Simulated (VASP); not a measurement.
Energy against volume of SrTiO₃ (cubic perovskite). Calculation: PBE GGA, VASP's PBE PAW potentials (set 64) (plane waves; VASP). Settings: 520 eV cut-off, 7×7×7 Γ-centred mesh, Gaussian smearing of 0.050 eV, potentials Sr_sv Ti_sv O.

```json
[
 {"V (Å³/atom)": "11.876", "E (eV/atom)": "-8.01415"},
 {"V (Å³/atom)": "12.243", "E (eV/atom)": "-8.02077"},
 {"V (Å³/atom)": "12.610", "E (eV/atom)": "-8.01569"},
 {"V (Å³/atom)": "12.978", "E (eV/atom)": "-8.00065"}
]
```

Task: Fit these four points and predict the energy of the run at 11.508 Å³/atom.

Result: A cubic in V^(−2/3), the third-order Birch-Murnaghan form, passes through the four points with V0 = 12.26 Å³/atom and B0 = 169 GPa, and gives -7.9937 eV/atom there. The run gave -7.9938 eV/atom, which agrees with the fit within the rounding of the listed volumes and energies; all five points give B0 = 169 GPa.

The compound is SrTiO3 in the cubic perovskite structure, the ideal cubic form; the compound is cubic at room temperature and distorts at low temperature. It was relaxed first.
